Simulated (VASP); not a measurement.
All values below come from PW91 GGA, VASP's PBE PAW potentials (set 64) (plane waves; VASP).

The input files of a VASP run:

File KPOINTS:
```
Automatic mesh
0
Gamma
7 7 7
0 0 0
```

### INCAR
```
SYSTEM = Sb
PREC = Accurate
ENCUT = 520
EDIFF = 1E-6
NELM = 100
ALGO = Normal
LREAL = .FALSE.
LASPH = .TRUE.
ISMEAR = 0
SIGMA = 0.05
GGA = 91
LMAXMIX = 4
LWAVE = .FALSE.
LCHARG = .FALSE.
IBRION = 2
ISIF = 3
NSW = 60
EDIFFG = -0.01
```

### POSCAR
```
Sb
1
    4.0356686609    -2.1920308918     0.0034195263
    4.0356686609     2.1920308918     0.0034195263
    2.8419811871    -0.0000000000     3.6075994560
Sb
2
Direct
  0.2330003049   0.2330003049   0.2330003049
  0.7669996951   0.7669996951   0.7669996951
```

POTCAR, in this order: Sb (PBE.64 set). Program: vasp_std.

The run wrote:

OUTCAR:
```
 ion  position               nearest neighbor table
   1  0.233  0.233  0.233-   2 2.96   2 2.96   2 2.96   2 3.42   2 3.42   2 3.42
   2  0.767  0.767  0.767-   1 2.96   1 2.96   1 2.96   1 3.42   1 3.42   1 3.42
  LATTYP: Found a trigonal (rhomboedric) cell.
 ALAT       =     4.5925627556
 COS(alpha) =     0.5443690090
 Subroutine PRICEL returns:
 Original cell was already a primitive cell.
 Subroutine GETGRP returns: Found 12 space group operations
The static configuration has the point symmetry D_3d.
The dynamic configuration has the point symmetry D_3d.
 Subroutine INISYM returns: Found 12 space group operations
 Subroutine IBZKPT returns following result:
 Found     44 irreducible k-points:

 Following reciprocal coordinates:
            Coordinates               Weight
  0.000000  0.000000  0.000000      1.000000
  0.142857  0.000000  0.000000      6.000000
  0.285714 -0.000000 -0.000000      6.000000
  0.428571 -0.000000  0.000000      6.000000
  0.142857  0.142857  0.000000      6.000000
  0.285714  0.142857  0.000000     12.000000
  0.428571  0.142857  0.000000     12.000000
 -0.428571  0.142857  0.000000     12.000000
 -0.285714  0.142857 -0.000000     12.000000
 -0.142857  0.142857  0.000000      6.000000
  0.285714  0.285714 -0.000000      6.000000
  0.428571  0.285714  0.000000     12.000000
 -0.428571  0.285714 -0.000000     12.000000
 -0.285714  0.285714  0.000000      6.000000
  0.428571  0.428571  0.000000      6.000000
 -0.428571  0.428571  0.000000      6.000000
  0.142857  0.142857  0.142857      2.000000
  0.285714  0.142857  0.142857      6.000000
  0.428571  0.142857  0.142857      6.000000
 -0.428571  0.142857  0.142857      6.000000
 -0.285714  0.142857  0.142857      6.000000
 -0.142857  0.142857  0.142857      6.000000
  0.285714  0.285714  0.142857      6.000000
...
```

File OSZICAR:
```
       N       E                     dE             d eps       ncg     rms          rms(c)
DAV:   1     0.360490049307E+02    0.36049E+02   -0.36704E+03   792   0.867E+02
DAV:   2    -0.687417819985E+01   -0.42923E+02   -0.41831E+02  1146   0.120E+02
DAV:   3    -0.832364748358E+01   -0.14495E+01   -0.14465E+01   978   0.274E+01
DAV:   4    -0.833622658835E+01   -0.12579E-01   -0.12575E-01   963   0.293E+00
DAV:   5    -0.833633725384E+01   -0.11067E-03   -0.11066E-03   922   0.278E-01    0.286E+00
DAV:   6    -0.833491636639E+01    0.14209E-02   -0.21065E-03   889   0.402E-01    0.171E+00
DAV:   7    -0.833398461708E+01    0.93175E-03   -0.53097E-03   806   0.621E-01    0.887E-02
DAV:   8    -0.833408471679E+01   -0.10010E-03   -0.14268E-04   888   0.944E-02    0.208E-02
DAV:   9    -0.833410372716E+01   -0.19010E-04   -0.27736E-05   832   0.409E-02    0.428E-03
DAV:  10    -0.833410401906E+01   -0.29190E-06   -0.33677E-06   882   0.119E-02
   1 F= -.83341040E+01 E0= -.83341040E+01  d E =-.833410E+01
       N       E                     dE             d eps       ncg     rms          rms(c)
DAV:   1    -0.833419801542E+01   -0.94288E-04   -0.16096E-03   825   0.242E-01    0.206E-02
DAV:   2    -0.833418634261E+01    0.11673E-04   -0.45426E-05   862   0.506E-02    0.118E-02
DAV:   3    -0.833418196497E+01    0.43776E-05   -0.22262E-05   932   0.265E-02    0.231E-03
DAV:   4    -0.833418217781E+01   -0.21284E-06   -0.14779E-06   519   0.936E-03
   2 F= -.83341822E+01 E0= -.83341822E+01  d E =-.781587E-04
       N       E                     dE             d eps       ncg     rms          rms(c)
DAV:   1    -0.833421846895E+01   -0.36504E-04   -0.13275E-03   825   0.220E-01    0.183E-02
DAV:   2    -0.833420845012E+01    0.10019E-04   -0.37807E-05   861   0.461E-02    0.105E-02
DAV:   3    -0.833420469498E+01    0.37551E-05   -0.18936E-05   929   0.244E-02    0.220E-03
DAV:   4    -0.833420487638E+01   -0.18140E-06   -0.12435E-06   455   0.866E-03
   3 F= -.83342049E+01 E0= -.83342049E+01  d E =-.100857E-03
       N       E                     dE             d eps       ncg     rms          rms(c)
DAV:   1    -0.833422829756E+01   -0.23603E-04   -0.12612E-03   829   0.206E-01    0.204E-02
DAV:   2    -0.833422083047E+01    0.74671E-05   -0.32882E-05   812   0.434E-02    0.124E-02
DAV:   3    -0.833421385875E+01    0.69717E-05   -0.14431E-05   820   0.207E-02    0.347E-03
DAV:   4    -0.833421385431E+01    0.44350E-08   -0.26481E-07   404   0.424E-03
   4 F= -.83342139E+01 E0= -.83342138E+01  d E =-.897793E-05
```

### OUTCAR
```
------------------------ aborting loop because EDIFF is reached ----------------------------------------
  FORCE on cell =-STRESS in cart. coord.  units (eV):
  Direction    XX          YY          ZZ          XY          YZ          ZX
  --------------------------------------------------------------------------------------
  Total       -0.0113849     -0.0145594     -0.0142112      0.0000000      0.0000000      0.0010514
  in kB       -0.2859772     -0.3657165     -0.3569700      0.0000000      0.0000000      0.0264094
  external PRESSURE =      -0.3362212 kB  Pullay stress =       0.0000000 kB
  volume of cell :       63.78
      direct lattice vectors                 reciprocal lattice vectors
     4.025470606 -2.195260487 -0.001922234     0.124162569 -0.227763403 -0.097401661
     4.025470606  2.195260487 -0.001922234     0.124162569  0.227763403 -0.097401661
     2.830024432 -0.000000000  3.607567862     0.000132316  0.000000000  0.277091265
 POSITION                                       TOTAL-FORCE (eV/Angst)
 -----------------------------------------------------------------------------------
      2.53448     -0.00000      0.83941         0.003459     -0.000000      0.001146
      8.34648     -0.00000      2.76432        -0.003459      0.000000     -0.001146
 -----------------------------------------------------------------------------------
    total drift:                               -0.000000     -0.000000      0.000000
  FREE ENERGIE OF THE ION-ELECTRON SYSTEM (eV)
  ---------------------------------------------------
  free  energy   TOTEN  =        -8.3342138543 eV

  energy  without entropy=       -8.3342138360  energy(sigma->0) =       -8.33421385

 reached required accuracy - stopping structural energy minimisation
```
(Selected blocks of OUTCAR.)

**CONTCAR**
```
Sb
   1.00000000000000
     4.0254706064139523   -2.1952604873008816   -0.0019222339154586
     4.0254706064139523    2.1952604873008816   -0.0019222339154586
     2.8300244319098788   -0.0000000000000000    3.6075678617129605
  Sb
     2
Direct
     0.2329279825120527    0.2329279825120527    0.2329279825120357
     0.7670720174879474    0.7670720174879474    0.7670720174879644
```

OUTCAR:
```
 val. band max:        6.3502139326   @ k =   0.4286   0.2857   0.2857

 cond. band min:       6.6802514193   @ k =   0.4286  -0.0000   0.0000


 Fermi energy:         6.5152369020

 k-point     1 :       0.0000    0.0000    0.0000
  band No.  band energies     occupation
      1      -5.7310      2.00000
      2       1.5288      2.00000
      3       4.6812      2.00000
      4       4.8553      2.00000
      5       4.8553      2.00000
      6       8.5641      0.00000
      7       9.1665      0.00000
      8       9.1665      0.00000
      9      11.7341      0.00000

 k-point     2 :       0.1429    0.0000    0.0000
  band No.  band energies     occupation
      1      -5.5190      2.00000
      2       0.7507      2.00000
      3       4.7057      2.00000
      4       4.8088      2.00000
      5       5.1349      2.00000
      6       8.3885      0.00000
      7       8.6526      0.00000
      8       8.7113      0.00000
      9      11.2053      0.00000

 k-point     3 :       0.2857   -0.0000   -0.0000
  band No.  band energies     occupation
      1      -4.8927      2.00000
      2      -0.7980      2.00000
      3       4.7276      2.00000
      4       4.7379      2.00000
      5       5.5944      2.00000
      6       7.5354      0.00000
      7       7.7131      0.00000
      8       7.8388      0.00000
      9      11.8106      0.00000

 k-point     4 :       0.4286   -0.0000    0.0000
  band No.  band energies     occupation
      1      -3.9131      2.00000
      2      -2.3518      2.00000
      3       4.7163      2.00000
      4       4.8315      2.00000
      5       6.0462      2.00000
      6       6.6803      0.00000
      7       6.9574      0.00000
      8       7.2478      0.00000
      9      13.3521      0.00000

 k-point     5 :       0.1429    0.1429    0.0000
  band No.  band energies     occupation
      1      -5.4634      2.00000
      2       0.6806      2.00000
      3       4.2036      2.00000
...
```

Unless said otherwise, spin-orbit coupling is left out, though it shifts the bands of the heavy elements here.

The compound is Sb in the a7 structure. This run relaxes it. Symmetry was kept, so distortions that lower it aren't found. The start is the result of an earlier pass. The gap between the printed band edges is an artefact of the 7 × 7 × 7 mesh, which misses the k-points where the bands reach their true edges: antimony is a semimetal, with slightly overlapping bands.
